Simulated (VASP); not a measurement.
Consider the following.

```
CELL_PARAMETERS angstrom
      0.00000     2.23500     2.23500
      2.23500     0.00000     2.23500
      2.23500     2.23500     0.00000
ATOMIC_POSITIONS crystal
  Nb 0.00000 0.00000 0.00000
  C  0.50000 0.50000 0.50000
```

Computed with PBE GGA, VASP's PBE PAW potentials (set 64) (plane waves; VASP). Run with 520 eV cut-off, 13×13×13 Γ-centred mesh, first-order Methfessel-Paxton smearing of 0.10 eV, potentials Nb_sv C.

### Question
Give the stress tensor in GPa (positive for a compressed cell).

### Answer

```
2.51  0.00  0.00
0.00  2.51  0.00
0.00  0.00  2.51
```
The pressure is its mean diagonal, 2.51 GPa.

The compound is NbC in the rock salt structure. The cell was not relaxed at this level. The electron count is odd and the run is not spin-polarised, which forces a metal.
